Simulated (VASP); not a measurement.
These are PBE GGA, VASP's PBE PAW potentials (set 64) (plane waves; VASP) values and carry that method's errors.

The input files of a VASP run:

**INCAR**
```
SYSTEM = I
PREC = Accurate; ENCUT = 300; LREAL = .FALSE.
LASPH = .TRUE.
EDIFF = 1E-8; NELM = 100; ALGO = Normal
LMAXMIX = 4
ISMEAR = -1; SIGMA = 0.02
GGA = PE
IBRION = 8; NSW = 1; ISIF = 2
LWAVE = .FALSE.; LCHARG = .FALSE.
LEPSILON = .TRUE.
```

### KPOINTS
```
Automatic mesh
0
Gamma
3 3 2
0 0 0
```

**POSCAR**
```
I
4.3530740
  0.5501859146  -0.8350420875   0.0000000000
  0.5501859146   0.8350420875   0.0000000000
  0.0000000000   0.0000000000   2.2489854296
I
4
Cartesian
  0.9309145675  -0.0000000000   1.9858541343
  0.7196431763   0.0000000000   0.8613614195
  0.3807286529  -0.0000000000   1.3876240101
  0.1694572617  -0.0000000000   0.2631312953
```

POTCAR, in this order: I (PBE.64 set). Program: vasp_std.

The run wrote:

**OUTCAR**
```
 ion  position               nearest neighbor table
   1  0.846  0.846  0.883-   4 2.72   3 3.54   3 3.54
   2  0.654  0.654  0.383-   3 2.72   4 3.54   4 3.54
   3  0.346  0.346  0.617-   2 2.72   1 3.54   1 3.54
   4  0.154  0.154  0.117-   1 2.72   2 3.54   2 3.54
  LATTYP: Found a base centered orthorhombic cell.
 ALAT       =     4.7900000000
 B/A-ratio  =     1.5177453027
 C/A-ratio  =     2.0438413361
 Subroutine PRICEL returns:
 Original cell was already a primitive cell.
 Subroutine GETGRP returns: Found  8 space group operations
The static configuration has the point symmetry C_2h.
 The point group associated with its full space group is D_2h.
The dynamic configuration has the point symmetry C_2h.
 Subroutine INISYM returns: Found  8 space group operations
 Subroutine IBZKPT returns following result:
 Found      8 irreducible k-points:

 Following reciprocal coordinates:
            Coordinates               Weight
  0.000000  0.000000  0.000000      1.000000
  0.333333  0.000000  0.000000      4.000000
  0.333333  0.333333  0.000000      2.000000
 -0.333333  0.333333  0.000000      2.000000
  0.000000  0.000000  0.500000      1.000000
  0.333333  0.000000  0.500000      4.000000
  0.333333  0.333333  0.500000      2.000000
 -0.333333  0.333333  0.500000      2.000000
 Subroutine IBZKPT_HF returns following result:
   k-points           NKPTS =      8   k-points in BZ     NKDIM =      8   number of bands    NBANDS=     18
   number of dos      NEDOS =    301   number of ions     NIONS =      4
   total plane-waves  NPLWV =  43904
   dimension x,y,z NGX =    28 NGY =   28 NGZ =   56
   dimension x,y,z NGXF=    56 NGYF=   56 NGZF=  112
   ions per type =               4
   PREC   = accura    normal or accurate (medium, high low for compatibility)
   ISTART =      0    job   : 0-new  1-cont  2-samecut
   ICHARG =      2    charge: 1-file 2-atom 10-const
   ISPIN  =      1    spin polarized calculation?
   LNONCOLLINEAR =      F non collinear calculations
   LSORBIT =      F    spin-orbit coupling
   INIWAV =      1    electr: 0-lowe 1-rand  2-diag
   ENCUT  =  300.0 eV  22.05 Ry    4.70 a.u.   6.15  6.15 13.83*2*pi/ulx,y,z
   NELM   =    100;   NELMIN=  2; NELMDL= -5     # of ELM steps
   EDIFF  = 0.1E-07   stopping-criterion for ELM
   LREAL  =      F    real-space projection
   NLSPLINE    = F    spline interpolate recip. space projectors
   LMAXMIX     =    4 max onsite mixed and CHGCAR
   VOSKOWN=      0    Vosko Wilk Nusair interpolation
   EDIFFG = 0.1E-06   stopping-criterion for IOM
   NSW    =      1    number of steps for IOM
   NBLOCK =      1;   KBLOCK =      1    inner block; outer block
   IBRION =      8    ionic relax: 0-MD 1-quasi-New 2-CG
   NFREE  =      0    steps in history (QN), initial steepest desc. (CG)
   ISIF   =      2    stress and relaxation
   ISYM   =      2    0-nonsym 1-usesym 2-fastsym
   TEIN   =    0.0    initial temperature
   TEBEG  =    0.0;   TEEND  =   0.0 temperature during run
   SMASS  =  -3.00    Nose mass-parameter (am)
   PSTRESS=    0.0 pullay stress
   NELECT =      28.0000    total number of electrons
   EFERMI =   0.00;   METHOD = LEGACY
   ISMEAR =    -1;   SIGMA  =   0.02  broadening in eV -4-tet -1-fermi 0-gaus
   IALGO  =     38    algorithm
   LDIAG  =      T    sub-space diagonalisation (order eigenvalues)
   IMIX   =      4    mixing-type and parameters
     AMIX     =   0.40;   BMIX     =  1.00
     AMIX_MAG =   1.60;   BMIX_MAG =  1.00
     AMIN     =   0.10
   GGA     = PE    functional components
   VOSKOWN =     0    Vosko Wilk Nusair interpolation
   LHFCALC =     F    Hartree Fock is set to
   LHFONE  =     F    Hartree Fock one center treatment
   AEXX    =    0.0000 exact exchange contribution
...
```

### OSZICAR
```
...
RMM:  12    -0.270316936293E+01    0.10702E-04    0.42119E-05   470   0.128E-03    0.235E-04
RMM:  13    -0.270316682712E+01    0.25358E-05    0.18596E-05   444   0.248E-04    0.191E-04
RMM:  14    -0.270316188468E+01    0.49424E-05   -0.24628E-06   347   0.116E-04    0.436E-05
RMM:  15    -0.270316086892E+01    0.10158E-05   -0.13843E-06   131   0.456E-05    0.124E-05
RMM:  16    -0.270316020346E+01    0.66547E-06    0.79483E-08   126   0.498E-05    0.406E-06
 Linear response to external field, progress :
  Direction:   2
       N       E                     dE             d eps       ncg     rms          rms(c)
RMM:   1    -0.126678802799E+01   -0.12668E+01   -0.26207E+00   516   0.377E+00
RMM:   2    -0.130876609240E+01   -0.41978E-01   -0.31478E-02   462   0.755E-01    0.236E+00
RMM:   3    -0.119506088909E+01    0.11371E+00   -0.17116E-01   405   0.176E+00    0.118E+00
RMM:   4    -0.123795118687E+01   -0.42890E-01   -0.19220E-01   411   0.184E+00    0.255E-01
RMM:   5    -0.128571525567E+01   -0.47764E-01   -0.60500E-03   458   0.426E-01    0.534E-02
RMM:   6    -0.128778424080E+01   -0.20690E-02   -0.16602E-04   469   0.708E-02    0.284E-02
RMM:   7    -0.129132640848E+01   -0.35422E-02   -0.54339E-05   462   0.416E-02    0.916E-03
RMM:   8    -0.129071453608E+01    0.61187E-03   -0.19444E-06   478   0.742E-03    0.401E-03
RMM:   9    -0.129096547775E+01   -0.25094E-03   -0.59287E-07   468   0.481E-03    0.132E-03
RMM:  10    -0.129093823665E+01    0.27241E-04    0.20413E-07   475   0.661E-04    0.548E-04
RMM:  11    -0.129094580157E+01   -0.75649E-05    0.56121E-07   462   0.552E-04    0.672E-05
RMM:  12    -0.129094674332E+01   -0.94175E-06   -0.69009E-07   384   0.152E-04    0.546E-05
RMM:  13    -0.129094620777E+01    0.53555E-06    0.95158E-09   158   0.593E-05    0.411E-05
RMM:  14    -0.129094676056E+01   -0.55280E-06   -0.26059E-08    99   0.498E-05    0.749E-06
 Linear response to external field, progress :
  Direction:   3
       N       E                     dE             d eps       ncg     rms          rms(c)
RMM:   1    -0.524933205999E+01   -0.52493E+01   -0.32958E+01   614   0.708E+00
RMM:   2    -0.551192938007E+01   -0.26260E+00   -0.10926E-01   472   0.159E+00    0.709E+00
RMM:   3    -0.518415426025E+01    0.32778E+00   -0.42193E-01   462   0.298E+00    0.403E+00
RMM:   4    -0.533476349650E+01   -0.15061E+00   -0.28571E-01   461   0.264E+00    0.921E-01
RMM:   5    -0.539305433083E+01   -0.58291E-01   -0.12870E-02   461   0.659E-01    0.137E-01
RMM:   6    -0.539413054520E+01   -0.10762E-02   -0.61714E-04   472   0.134E-01    0.689E-02
RMM:   7    -0.540795171298E+01   -0.13821E-01   -0.23775E-04   465   0.104E-01    0.183E-02
RMM:   8    -0.541120178357E+01   -0.32501E-02   -0.16707E-05   480   0.269E-02    0.105E-02
RMM:   9    -0.541219448043E+01   -0.99270E-03   -0.15215E-06   473   0.113E-02    0.283E-03
RMM:  10    -0.541221344639E+01   -0.18966E-04    0.12311E-05   491   0.240E-03    0.151E-03
RMM:  11    -0.541227752565E+01   -0.64079E-04   -0.36636E-06   480   0.108E-03    0.594E-04
RMM:  12    -0.541227470785E+01    0.28178E-05    0.40227E-06   491   0.418E-04    0.152E-04
RMM:  13    -0.541227183790E+01    0.28700E-05    0.12756E-06   373   0.122E-04    0.318E-05
RMM:  14    -0.541227290930E+01   -0.10714E-05    0.46053E-07   187   0.581E-05    0.157E-05
RMM:  15    -0.541227287669E+01    0.32613E-07   -0.13175E-08   122   0.497E-05    0.232E-06
 Linear response DOF=           3
 Linear response progress:
  Degree of freedom:   1/  3
       N       E                     dE             d eps       ncg     rms          rms(c)
RMM:   1    -0.815126174744E-01   -0.81513E-01    0.31273E-02   612   0.132E+00
RMM:   2    -0.796181190882E-01    0.18945E-02   -0.23494E-03   448   0.273E-01    0.128E-01
RMM:   3    -0.795020685596E-01    0.11605E-03   -0.16043E-04   471   0.680E-02    0.835E-02
RMM:   4    -0.794617528494E-01    0.40316E-04    0.13984E-05   480   0.303E-02    0.315E-02
RMM:   5    -0.794650777528E-01   -0.33249E-05   -0.18737E-05   482   0.136E-02    0.667E-03
RMM:   6    -0.794620696364E-01    0.30081E-05   -0.13091E-06   483   0.350E-03    0.306E-03
RMM:   7    -0.794621467138E-01   -0.77077E-07   -0.93603E-07   481   0.221E-03    0.804E-04
RMM:   8    -0.794621790104E-01   -0.32297E-07    0.16757E-06   482   0.564E-04    0.299E-04
RMM:   9    -0.794624542661E-01   -0.27526E-06    0.54170E-08   473   0.386E-04    0.753E-05
RMM:  10    -0.794624307774E-01    0.23489E-07   -0.67960E-08   494   0.935E-05    0.271E-05
RMM:  11    -0.794624228444E-01    0.79330E-08    0.13619E-07   460   0.747E-05    0.136E-05
RMM:  12    -0.794624364940E-01   -0.13650E-07   -0.77148E-09   499   0.169E-05    0.332E-06
RMM:  13    -0.794624322799E-01    0.42141E-08    0.47091E-08   473   0.561E-06    0.132E-06
 Linear response progress:
  Degree of freedom:   2/  3
       N       E                     dE             d eps       ncg     rms          rms(c)
RMM:   1    -0.817161482402E-01   -0.81716E-01    0.26027E-02   694   0.130E+00
RMM:   2    -0.800090549908E-01    0.17071E-02   -0.24384E-03   562   0.261E-01    0.710E-02
RMM:   3    -0.798621794005E-01    0.14688E-03   -0.14536E-04   563   0.634E-02    0.310E-02
RMM:   4    -0.797819661360E-01    0.80213E-04   -0.20141E-05   562   0.311E-02    0.110E-02
RMM:   5    -0.797859060405E-01   -0.39399E-05    0.12602E-06   593   0.135E-02    0.492E-03
RMM:   6    -0.798060077922E-01   -0.20102E-04   -0.32422E-07   568   0.367E-03    0.109E-03
RMM:   7    -0.798078020209E-01   -0.17942E-05   -0.14369E-07   595   0.915E-04    0.389E-04
RMM:   8    -0.798067957054E-01    0.10063E-05   -0.17440E-07   562   0.419E-04    0.739E-05
RMM:   9    -0.798071160835E-01   -0.32038E-06    0.29725E-08   599   0.132E-04    0.306E-05
RMM:  10    -0.798071599946E-01   -0.43911E-07    0.10313E-08   563   0.750E-05    0.694E-06
RMM:  11    -0.798071842292E-01   -0.24235E-07   -0.51050E-08   612   0.161E-05    0.283E-06
RMM:  12    -0.798072064585E-01   -0.22229E-07    0.24679E-08   541   0.864E-06    0.610E-07
RMM:  13    -0.798072036638E-01    0.27947E-08    0.31516E-08   447   0.267E-06    0.395E-07
 Linear response progress:
  Degree of freedom:   3/  3
       N       E                     dE             d eps       ncg     rms          rms(c)
RMM:   1    -0.101111449795E+00   -0.10111E+00    0.38282E-02   624   0.129E+00
RMM:   2    -0.984332647392E-01    0.26782E-02   -0.27117E-03   436   0.290E-01    0.198E-01
RMM:   3    -0.982880180907E-01    0.14525E-03    0.39516E-04   470   0.778E-02    0.132E-01
RMM:   4    -0.983272868144E-01   -0.39269E-04    0.50000E-04   480   0.427E-02    0.369E-02
RMM:   5    -0.983791569049E-01   -0.51870E-04    0.65526E-05   485   0.140E-02    0.788E-03
RMM:   6    -0.983799510991E-01   -0.79419E-06   -0.49560E-05   481   0.449E-03    0.316E-03
RMM:   7    -0.983783143752E-01    0.16367E-05   -0.25295E-05   478   0.291E-03    0.104E-03
RMM:   8    -0.983797023355E-01   -0.13880E-05    0.38827E-06   479   0.819E-04    0.456E-04
RMM:   9    -0.983818882972E-01   -0.21860E-05    0.12603E-07   462   0.637E-04    0.189E-04
RMM:  10    -0.983816921719E-01    0.19613E-06   -0.37611E-07   494   0.107E-04    0.483E-05
RMM:  11    -0.983818010326E-01   -0.10886E-06   -0.22582E-07   443   0.102E-04    0.166E-05
RMM:  12    -0.983817877715E-01    0.13261E-07   -0.11367E-07   494   0.206E-05    0.557E-06
RMM:  13    -0.983817960293E-01   -0.82578E-08    0.21094E-08   486   0.907E-06    0.145E-06
 Linear response finished
```

File OUTCAR:
```
------------------------ aborting loop because EDIFF is reached ----------------------------------------

 HEAD OF MICROSCOPIC STATIC DIELECTRIC TENSOR (INDEPENDENT PARTICLE, excluding Hartree and local field effects)
 ------------------------------------------------------
           8.148111     0.000000     0.000000
           0.000000     3.779229     0.000000
           0.000000     0.000000    12.712278
 ------------------------------------------------------

 MACROSCOPIC STATIC DIELECTRIC TENSOR (including local field effects in DFT)
 ------------------------------------------------------
           6.258887     0.000000     0.000000
           0.000000     3.437813     0.000000
           0.000000     0.000000    11.707594
 ------------------------------------------------------

 PIEZOELECTRIC TENSOR (including local field effects)  for field in x, y, z        (e  Angst)
          XX          YY          ZZ          XY          YZ          ZX
  --------------------------------------------------------------------------------
  x     0.00000     0.00000     0.00000     0.00000     0.00000     0.00000
  y     0.00000     0.00000     0.00000     0.00000     0.00000     0.00000
  z     0.00000     0.00000     0.00000     0.00000     0.00000     0.00000

 PIEZOELECTRIC TENSOR (including local field effects)  for field in x, y, z        (C/m^2)
          XX          YY          ZZ          XY          YZ          ZX
  --------------------------------------------------------------------------------
  x     0.00000     0.00000     0.00000     0.00000     0.00000     0.00000
  y     0.00000     0.00000     0.00000     0.00000     0.00000     0.00000
  z     0.00000     0.00000     0.00000     0.00000     0.00000     0.00000

 BORN EFFECTIVE CHARGES (including local field effects) (in |e|, cummulative output)
 ---------------------------------------------------------------------------------
 ion    1
    1     0.00000     0.00000     0.98939
    2     0.00000     0.00000     0.00000
    3     1.83317     0.00000     0.00000
 ion    2
    1     0.00000     0.00000    -0.98939
    2     0.00000     0.00000     0.00000
    3    -1.83317     0.00000     0.00000
 ion    3
    1     0.00000     0.00000    -0.98939
    2     0.00000     0.00000     0.00000
    3    -1.83317     0.00000     0.00000
 ion    4
    1     0.00000     0.00000     0.98939
    2     0.00000     0.00000     0.00000
    3     1.83317     0.00000     0.00000

   1 f  =    5.804757 THz    36.472366 2PiTHz  193.625865 cm-1    24.006537 meV
             X         Y         Z           dx          dy          dz
      4.052340  0.000000  8.644570     0.271702    0.000000    0.419736
      3.132660  0.000000  3.749570     0.271702    0.000000   -0.419736
      1.657340  0.000000  6.040430    -0.271702   -0.000000    0.419736
      0.737660  0.000000  1.145430    -0.271702   -0.000000   -0.419736

   2 f  =    5.327341 THz    33.472673 2PiTHz  177.700980 cm-1    22.032104 meV
             X         Y         Z           dx          dy          dz
      4.052340  0.000000  8.644570    -0.252818    0.000000   -0.431373
      3.132660  0.000000  3.749570     0.252818   -0.000000   -0.431373
      1.657340  0.000000  6.040430    -0.252818    0.000000    0.431373
      0.737660  0.000000  1.145430     0.252818    0.000000    0.431373

   3 f  =    2.064680 THz    12.972765 2PiTHz   68.870301 cm-1     8.538825 meV
             X         Y         Z           dx          dy          dz
      4.052340  0.000000  8.644570    -0.419736   -0.000000    0.271702
      3.132660  0.000000  3.749570    -0.419736   -0.000000   -0.271702
      1.657340  0.000000  6.040430     0.419736    0.000000    0.271702
      0.737660  0.000000  1.145430     0.419736    0.000000   -0.271702

   4 f  =    1.948166 THz    12.240690 2PiTHz   64.983832 cm-1     8.056965 meV
             X         Y         Z           dx          dy          dz
      4.052340  0.000000  8.644570    -0.431373   -0.000000    0.252818
      3.132660  0.000000  3.749570     0.431373   -0.000000    0.252818
      1.657340  0.000000  6.040430    -0.431373    0.000000   -0.252818
      0.737660  0.000000  1.145430     0.431373    0.000000   -0.252818

   5 f  =    1.615408 THz    10.149905 2PiTHz   53.884197 cm-1     6.680786 meV
             X         Y         Z           dx          dy          dz
      4.052340  0.000000  8.644570     0.000000   -0.500000   -0.000000
      3.132660  0.000000  3.749570     0.000000   -0.500000    0.000000
      1.657340  0.000000  6.040430     0.000000    0.500000    0.000000
      0.737660  0.000000  1.145430    -0.000000    0.500000   -0.000000

   6 f  =    1.569592 THz     9.862035 2PiTHz   52.355942 cm-1     6.491307 meV
             X         Y         Z           dx          dy          dz
      4.052340  0.000000  8.644570     0.001193    0.000000   -0.499999
      3.132660  0.000000  3.749570     0.001193    0.000000    0.499999
      1.657340  0.000000  6.040430     0.001193   -0.000000    0.499999
      0.737660  0.000000  1.145430     0.001193   -0.000000   -0.499999

   7 f  =    1.007947 THz     6.333120 2PiTHz   33.621505 cm-1     4.168534 meV
             X         Y         Z           dx          dy          dz
      4.052340  0.000000  8.644570    -0.000000   -0.500000    0.000000
      3.132660  0.000000  3.749570    -0.000000    0.500000    0.000000
      1.657340  0.000000  6.040430     0.000000    0.500000    0.000000
      0.737660  0.000000  1.145430    -0.000000   -0.500000   -0.000000

   8 f  =    0.900269 THz     5.656558 2PiTHz   30.029750 cm-1     3.723213 meV
             X         Y         Z           dx          dy          dz
      4.052340  0.000000  8.644570     0.000000   -0.500000   -0.000000
      3.132660  0.000000  3.749570     0.000000    0.500000   -0.000000
      1.657340  0.000000  6.040430    -0.000000   -0.500000   -0.000000
      0.737660  0.000000  1.145430     0.000000    0.500000    0.000000

   9 f  =    0.018796 THz     0.118096 2PiTHz    0.626955 cm-1     0.077732 meV
             X         Y         Z           dx          dy          dz
      4.052340  0.000000  8.644570     0.010674   -0.000000    0.499886
      3.132660  0.000000  3.749570    -0.010674   -0.000000    0.499886
      1.657340  0.000000  6.040430    -0.010674   -0.000000    0.499886
...
```
(Selected blocks of OUTCAR.)

The dielectric response may not be converged in the k-mesh; for small gaps it tends to come out too large. Tensors are in the Cartesian frame of the cell as typed.

The structure is a typed I crystal (Cmce). Neither the cell nor the atoms were relaxed at this level: forces reach 0.47 eV/Å, and the last of the 12 modes, past the cut in the list, is an optical one with an imaginary frequency (29i cm-1). The frequencies are therefore not those of a relaxed minimum. The k-mesh is coarse (spacing up to 0.52 per Å, 2π included), so the numbers may not be converged in it. The run is one of a series of settings (EDIFF = 1E-8, IBRION = 8, LEPSILON = .TRUE., NSW = 1 against the base run), some of them coarse on purpose.
